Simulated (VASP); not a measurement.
# ZrSnSe3S in VASP: further runs

ZrSnSe3S is run at these levels: HSE06; tasks: single point.

All numbers are computed with VASP 6.6.1; they aren't measurements. Logs are shortened: lines on timing, memory, paths and dates and some standing lists are left out, and cuts for length are marked.

### Step 1. The cell of the first run

The cell holds a slab with vacuum, 6 atoms: a = 3.700 Å, b = 3.700 Å, c = 41.100 Å, α = 90.00°, β = 90.00°, γ = 120.00°.

### Step 2. Single point, HSE06

Input file POSCAR:

```
ZrSnSe3S
1.0
    3.6996069493      0.0000000000      0.0000000000
   -1.8498034746      3.2039536021      0.0000000000
    0.0000000000      0.0000000000     41.1000000000
Sn S Se Zr
1 1 3 1
Direct
    0.0000000000      0.0000000000      0.4300886789
    0.3333333333      0.6666666667      0.4655439063
    0.6666666667      0.3333333333      0.3909518915
    0.0000000000      0.0000000000      0.6090481085
    0.6666666667      0.3333333333      0.5317192079
    0.3333333333      0.6666666667      0.5703835731
```

Input file INCAR.step1:

```
PREC     = Accurate       # precision mode
ENCUT    = 520            # plane-wave cutoff, eV
EDIFF    = 1E-5           # SCF threshold, eV
ISMEAR   = -1             # smearing method
SIGMA    = 0.03           # smearing width, eV
LREAL    = F              # projectors in reciprocal space
LASPH    = T              # aspherical terms in the spheres
NELM     = 60             # most SCF steps
ALGO     = Normal         # electronic algorithm
ISIF     = 2              # what is computed and relaxed
LWAVE    = T              # write WAVECAR
LCHARG   = F              # write CHGCAR
LDIPOL   = T            
IDIPOL   = 3            
DIPOL    = 0.5 0.5 0.500
NBANDS   = 34             # bands
GGA      = PE             # functional
LUSENCCL = F
```

Input file INCAR.step2:

```
PREC     = Accurate       # precision mode
ENCUT    = 520            # plane-wave cutoff, eV
EDIFF    = 1E-6           # SCF threshold, eV
ISMEAR   = -1             # smearing method
SIGMA    = 0.03           # smearing width, eV
LREAL    = F              # projectors in reciprocal space
LASPH    = T              # aspherical terms in the spheres
NELM     = 60             # most SCF steps
ALGO     = Normal         # electronic algorithm
ISIF     = 2              # what is computed and relaxed
LWAVE    = F              # write WAVECAR
LCHARG   = F              # write CHGCAR
LDIPOL   = T            
IDIPOL   = 3            
DIPOL    = 0.5 0.5 0.500
GGA      = PE             # functional
LHFCALC  = T              # exact exchange
HFSCREEN = 0.2079         # screening, 1/A
PRECFOCK = Fast         
NBANDS   = 34             # bands
ISTART   = 1            
LUSENCCL = F
```

Input file KPOINTS:

```
regular mesh
0
Gamma
  3 3 1
```

Potentials or basis: VASP PAW PBE potentials, release 64 (Sn_d, S, Se, Zr_sv).

The run is started by

```sh
cat potpaw_PBE.64/Sn_d/POTCAR potpaw_PBE.64/S/POTCAR potpaw_PBE.64/Se/POTCAR potpaw_PBE.64/Zr_sv/POTCAR > POTCAR
cp INCAR.step1 INCAR
mpirun -np 1 vasp_std > vasp.out
cp INCAR.step2 INCAR
mpirun -np 1 vasp_std > vasp.out
```

OUTCAR:

```text
PREC = Accurate
   ENCUT = 520
   EDIFF = 1E-6
   ISMEAR = -1
   LREAL = F
   LASPH = T
   NELM = 60
   ISIF = 2
   GGA = PE
   LHFCALC = T
   HFSCREEN = 0.2079
   PRECFOCK = Fast
   ISTART = 1

 ion  position               nearest neighbor table
   1  0.000  0.000  0.430-   2 2.59   2 2.59   2 2.59   3 2.67   3 2.67   3 2.67
   2  0.333  0.667  0.466-   1 2.59   1 2.59   1 2.59
   3  0.667  0.333  0.391-   1 2.67   1 2.67   1 2.67
   4  0.000  0.000  0.609-   6 2.66   6 2.66   6 2.66
   5  0.667  0.333  0.532-   6 2.66   6 2.66   6 2.66
   6  0.333  0.667  0.570-   5 2.66   5 2.66   5 2.66   4 2.66   4 2.66   4 2.66

  LATTYP: Found a hexagonal cell.
 ALAT       =     3.6996069493
 C/A-ratio  =    11.1092882469

  Lattice vectors:

 A1 = (   3.6996069493,   0.0000000000,   0.0000000000)
 A2 = (  -1.8498034746,   3.2039536021,   0.0000000000)
 A3 = (   0.0000000000,   0.0000000000,  41.1000000000)

Analysis of symmetry for initial positions (statically):
=====================================================================
 Subroutine PRICEL returns:
 Original cell was already a primitive cell.

 Routine SETGRP: Setting up the symmetry group for a
 hexagonal supercell.

 Subroutine GETGRP returns: Found  6 space group operations
 (whereof  6 operations were pure point group operations)
 out of a pool of 24 trial point group operations.

The static configuration has the point symmetry C_3v.

Analysis of symmetry for dynamics (positions and initial velocities):
=====================================================================
 Subroutine PRICEL returns:
 Original cell was already a primitive cell.

 Routine SETGRP: Setting up the symmetry group for a
 hexagonal supercell.

 Subroutine GETGRP returns: Found  6 space group operations
 (whereof  6 operations were pure point group operations)
 out of a pool of 24 trial point group operations.

The dynamic configuration has the point symmetry C_3v.

 Subroutine INISYM returns: Found  6 space group operations
 (whereof  6 operations are pure point group operations),
 and found     1 'primitive' translations
[... 88 lines left out ...]
   ISYM   =      3    0-nonsym 1-usesym 2-fastsym
   POTIM  = 0.5000    time-step for ionic-motion
   TEBEG  =    0.0;   TEEND  =   0.0 temperature during run
   PSTRESS=    0.0 pullay stress
   NELECT =      50.0000    total number of electrons
   NUPDOWN=      -1.0000    fix difference up-down
   EMIN   =  10.00;   EMAX   =-10.00  energy-range for DOS
   EFERMI =   0.00;   METHOD = LEGACY
   ISMEAR =    -1;   SIGMA  =   0.03  broadening in eV -4-tet -1-fermi 0-gaus
   EFERMI_NEDOS =   21; number of points for ismear=-14 and -15
   IALGO  =     38    algorithm
   IMIX   =      1    mixing-type and parameters
     AMIX     =   0.40;   BMIX     =  1.00
     AMIX_MAG =   1.60;   BMIX_MAG =  1.00
  volume/ion in A,a.u.               =      81.20       547.93
  Fermi-wavevector in a.u.,A,eV,Ry     =   0.766485  1.448447  7.993411  0.587499
  Thomas-Fermi vector in A             =   1.866834
   LORBIT       =      0    0 simple, 1 ext, 2 COOP (PROOUT), +10 PAW based schemes
   GGA     = PE    functional components
   LHFCALC =     T    Hartree Fock is set to
   PRECFOCK=fast      Normal, Fast or Accurate (Low or Medium for compatibility)
   ENCUT4O =  -1.0   cutoff for four orbital integrals eV
   NKREDX  =     1    reduce k-point grid by
   NKREDY  =     1    reduce k-point grid by
   NKREDZ  =     1    reduce k-point grid by
   AEXX    =    0.2500 exact exchange contribution
   HFSCREEN=    0.2079 screening length (either q_TF or 0.3 A-1)
   HFSCREENC=   0.2079 screening length for correlation (either q_TF or 0.3 A-1)
   ENCUTFOCK=  -1.0 apply spherical cutoff to Coloumb kernel
   IVDW    =     0    specifies the selected vdW correction
   LEPSILON=     F    determine dielectric tensor
   LRPA    =     F    only Hartree local field effects (RPA)
 non-spin polarized calculation
  energy-cutoff  :      520.00
  volume of cell :      487.17
 maximum number of plane-waves:     13144
 NGX is ok and might be reduce to    28
  NGX = 16; NGY = 16; NGZ =180

 number of electron      50.0000002 magnetization

 dipolmoment           0.000000      0.000000      0.001096 electrons x Angstroem

 Free energy of the ion-electron system (eV)
  ---------------------------------------------------
  ext. energy  EPLUGINS =         0.00000000
  ---------------------------------------------------
  free energy    TOTEN  =       -37.95909964 eV

  energy without entropy =      -37.95909964  energy(sigma->0) =      -37.95909964

 E-fermi :  -2.2551     XC(G=0):  -2.5593

 val. band max:       -2.8188395489   @ k =   0.0000   0.0000   0.0000
 cond. band min:      -1.6577270662   @ k =   0.3333   0.0000   0.0000
 fundamental gap:      1.1611124827
 Fermi energy:        -2.2550566858

 k-point     1 :       0.0000    0.0000    0.0000
  band No.  band energies     occupation
      1     -55.7872      2.00000
      2     -32.4933      2.00000
      3     -32.2931      2.00000
      4     -32.2931      2.00000
      5     -26.6597      2.00000
      6     -26.6597      2.00000
[... 100 lines left out ...]
     33       3.4211      0.00000
     34       4.6386      0.00000

------------------------ aborting loop because EDIFF is reached ----------------------------------------

 vacuum level on the upper side and lower side of the slab       (xc-potential included)         0.011        -0.006

  FORCE on cell =-STRESS in cart. coord.  units (eV):
  Direction    XX          YY          ZZ          XY          YZ          ZX
  --------------------------------------------------------------------------------------
  -------------------------------------------------------------------------------------
  Total        4.8708649      4.8708649      0.1491923      0.0000000     -0.0000000     -0.0000000
  in kB       16.0189130     16.0189130      0.4906518      0.0000000     -0.0000000     -0.0000000
  external PRESSURE =      10.8428260 kB  Pullay stress =       0.0000000 kB

 VOLUME and BASIS-vectors are now :
 -----------------------------------------------------------------------------
  energy-cutoff  :      520.00
  volume of cell :      487.17
      direct lattice vectors                 reciprocal lattice vectors
     3.699606949  0.000000000  0.000000000     0.270298984  0.156057191 -0.000000000
    -1.849803475  3.203953602  0.000000000     0.000000000  0.312114382  0.000000000
     0.000000000  0.000000000 41.100000000     0.000000000 -0.000000000  0.024330900

 POSITION                                       TOTAL-FORCE (eV/Angst)
 -----------------------------------------------------------------------------------
      0.00000      0.00000     17.67664        -0.000000     -0.000000     -0.105191
     -0.00000      2.13597     19.13385        -0.000000     -0.000000     -0.445242
      1.84980      1.06798     16.06812        -0.000000     -0.000000      0.259055
      0.00000      0.00000     25.03188         0.000000      0.000000     -0.043634
      1.84980      1.06798     21.85366        -0.000000      0.000000      0.214416
     -0.00000      2.13597     23.44276        -0.000000     -0.000000      0.120597
 -----------------------------------------------------------------------------------
    total drift:                               -0.000006     -0.000003      0.000176

  FREE ENERGIE OF THE ION-ELECTRON SYSTEM (eV)
  ---------------------------------------------------
  free  energy   TOTEN  =       -37.9590996398 eV

  energy  without entropy=      -37.9590996360  energy(sigma->0) =      -37.95909964

 vacuum level on the upper side and lower side of the slab         3.101         3.084
```

OUTCAR.step1:

```text
PREC = Accurate
   ENCUT = 520
   EDIFF = 1E-5
   ISMEAR = -1
   LREAL = F
   LASPH = T
   NELM = 60
[... 328 lines left out ...]
      1.84980      1.06798     21.85366        -0.000000      0.000000     -0.082076
     -0.00000      2.13597     23.44276        -0.000000      0.000000      0.136489
 -----------------------------------------------------------------------------------
    total drift:                                0.000000     -0.000000      0.000210

  FREE ENERGIE OF THE ION-ELECTRON SYSTEM (eV)
  ---------------------------------------------------
  free  energy   TOTEN  =       -31.1913421018 eV

  energy  without entropy=      -31.1906957460  energy(sigma->0) =      -31.19101892

 vacuum level on the upper side and lower side of the slab         2.985         2.956
```

OSZICAR.step1:

```text
N       E                     dE             d eps       ncg     rms          rms(c)
DAV:   1     0.468152656121E+03    0.46815E+03   -0.20138E+04   228   0.117E+03
DAV:   2     0.258011292272E+02   -0.44235E+03   -0.43007E+03   272   0.278E+02
DAV:   3    -0.300493270405E+02   -0.55850E+02   -0.55438E+02   286   0.113E+02
[... 14 lines left out ...]
DAV:  18    -0.311912874565E+02   -0.47066E-04   -0.26978E-06   166   0.475E-03    0.127E-03
DAV:  19    -0.311913088064E+02   -0.21350E-04   -0.66005E-07   154   0.263E-03    0.101E-03
DAV:  20    -0.311913227101E+02   -0.13904E-04   -0.22049E-07   130   0.167E-03    0.618E-04
DAV:  21    -0.311913389610E+02   -0.16251E-04   -0.65535E-07   166   0.158E-03    0.401E-04
DAV:  22    -0.311913421018E+02   -0.31409E-05   -0.72848E-08   130   0.937E-04
   1 F= -.31191342E+02 E0= -.31191019E+02  d E =-.646356E-03
```

It took 4 min on 1 × NVIDIA H100 80GB with 1 thread of Intel Xeon Platinum 8481C at 2.70GHz (Sapphire Rapids), shared host; peak memory 1.4 GiB.

Results:

```yaml
Free_energy: -37.9591 eV
Largest_force: 0.445 eV/Å
Band_gap_on_the_k_mesh: 1.16 eV (least direct gap 1.87 eV)
```

Forces on the atoms (eV/Å):
```
Sn   0.000  0.000 -0.105
S    0.000  0.000 -0.445
Se   0.000  0.000  0.259
Se   0.000  0.000 -0.044
Se   0.000  0.000  0.214
Zr   0.000  0.000  0.121
```

Caveat: the k points lie up to 0.65 Å⁻¹ apart; the PAW data sets were made with another functional, which shifts forces and pressure a little; spin-orbit coupling is left out, which moves the levels of the heavy elements.

### Step 3. Single point, HSE06

POSCAR is that of step 2.

Input file INCAR.step1:

```
  PREC = Accurate
  ENCUT = 520
  EDIFF = 1E-5
  ISMEAR = 0
  SIGMA = 0.01
  LREAL = False
  LASPH = True
  NELM = 80
  ALGO = Normal
  ISIF = 2
  LWAVE = True
  LCHARG = False
  LDIPOL = True
  IDIPOL = 3
  DIPOL = 0.5 0.5 0.500
  GGA = PE
  NBANDS = 34
  LUSENCCL = False
```

Input file INCAR.step2:

```
  PREC = Accurate
  ENCUT = 520
  EDIFF = 1E-7
  ISMEAR = 0
  SIGMA = 0.01
  LREAL = False
  LASPH = True
  NELM = 80
  ALGO = Normal
  ISIF = 2
  LWAVE = False
  LCHARG = False
  LDIPOL = True
  IDIPOL = 3
  DIPOL = 0.5 0.5 0.500
  GGA = PE
  LHFCALC = True
  HFSCREEN = 0.2079
  PRECFOCK = Fast
  ISTART = 1
  NBANDS = 34
  LUSENCCL = False
```

Input file KPOINTS:

```
Automatic mesh
0
Gamma
  3 3 1
```

Potentials or basis: VASP PAW PBE potentials, release 64 (Sn_d, S, Se, Zr_sv).

The run is started by

```sh
cat potpaw_PBE.64/Sn_d/POTCAR potpaw_PBE.64/S/POTCAR potpaw_PBE.64/Se/POTCAR potpaw_PBE.64/Zr_sv/POTCAR > POTCAR
cp INCAR.step1 INCAR
mpirun -np 1 vasp_std > vasp.out
cp INCAR.step2 INCAR
mpirun -np 1 vasp_std > vasp.out
```

It took 8.8 min on 1 × NVIDIA H100 80GB with 1 thread of Intel Xeon Platinum 8481C at 2.70GHz (Sapphire Rapids), shared host; peak memory 1.4 GiB.

The run converged. Its results:

- Free energy: -37.9591 eV
- Largest force: 0.445 eV/Å
- Band gap on the k mesh: 1.16 eV (least direct gap 1.87 eV)

Forces in eV/Å, atoms in the order of the input:
```
Sn   0.000  0.000 -0.105
S    0.000  0.000 -0.445
Se   0.000  0.000  0.259
Se   0.000  0.000 -0.044
Se   0.000  0.000  0.214
Zr   0.000  0.000  0.121
```

Levels at points of the mesh, in eV from the valence-band top:
```csv
k point,band 22,band 23,band 24,band 25,band 26,band 27,band 28,band 29
"(0.00, 0.00, 0.00)",-0.54,-0.54,0.00,0.00,1.87,1.87,2.17,2.72
```

Caveat: the k points lie up to 0.65 Å⁻¹ apart; the PAW data sets were made with another functional, which shifts forces and pressure a little; spin-orbit coupling is left out, which moves the levels of the heavy elements.
